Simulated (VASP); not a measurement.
Computed with PBE GGA, VASP's PBE PAW potentials (set 64) (plane waves; VASP).

VASP ran on this input.

**INCAR**
```
ALGO  =  Normal
EDIFF  =  1E-6
ENCUT  =  300
GGA  =  PE
ISIF  =  2
ISMEAR  =  0
ISPIN  =  2
LASPH  =  T
LCHARG  =  F
LMAXMIX  =  4
LORBIT  =  11
LREAL  =  F
LWAVE  =  F
MAGMOM  =  3.0 0.5 0.5 0.5
NELM  =  100
PREC  =  Accurate
SIGMA  =  0.1
SYSTEM  =  Ni3Fe
```

KPOINTS:
```
kpoints
0
gamma
 9 9 9
```

**POSCAR**
```
Ni3Fe
3.5418350
  1.0000000000   0.0000000000   0.0000000000
  0.0000000000   1.0000000000   0.0000000000
  0.0000000000   0.0000000000   1.0000000000
Fe Ni
1 3
Direct
 -0.0075190000  -0.0127310000   0.0042310000
 -0.0081650000   0.5024350000   0.4915070000
  0.5203460000   0.0071920000   0.5144050000
  0.4953380000   0.5031040000  -0.0101440000
```

POTCAR, in this order: Fe Ni (PBE.64 set). Program: vasp_std.

**Question.** Estimate the energy per atom (σ→0), cell moment, largest force, band gap (on the k-mesh).

**Answer.** 
```
Quantity                                                     Value
------------------------  ----------------------------------------
energy per atom (σ→0)                           -601.9 kJ/mol-atom
cell moment                                                4.72 μB
band gap (on the k-mesh)  none (metal, semimetal or under 0.01 eV)
largest force                                           0.967 eV/Å
```

### OSZICAR
```
...
DAV:  13    -0.249625325326E+02    0.28081E-02   -0.18568E-02 41514   0.428E+00    0.940E-01
DAV:  14    -0.249631672523E+02   -0.63472E-03   -0.49718E-03 44761   0.193E+00    0.259E-01
DAV:  15    -0.249632194977E+02   -0.52245E-04   -0.17625E-03 49916   0.709E-01    0.108E-01
DAV:  16    -0.249632944530E+02   -0.74955E-04   -0.22162E-04 42602   0.222E-01    0.110E-01
DAV:  17    -0.249632784811E+02    0.15972E-04   -0.79856E-05 48816   0.226E-01    0.215E-02
DAV:  18    -0.249632799540E+02   -0.14729E-05   -0.12804E-05 35053   0.409E-02    0.221E-02
DAV:  19    -0.249632790298E+02    0.92425E-06   -0.19490E-06 19604   0.407E-02
   1 F= -.24963279E+02 E0= -.24953598E+02  d E =-.193614E-01  mag=     4.7221
```

The structure is a typed Ni3Fe crystal. The cell was not relaxed at this level, atoms are displaced from their ideal sites.
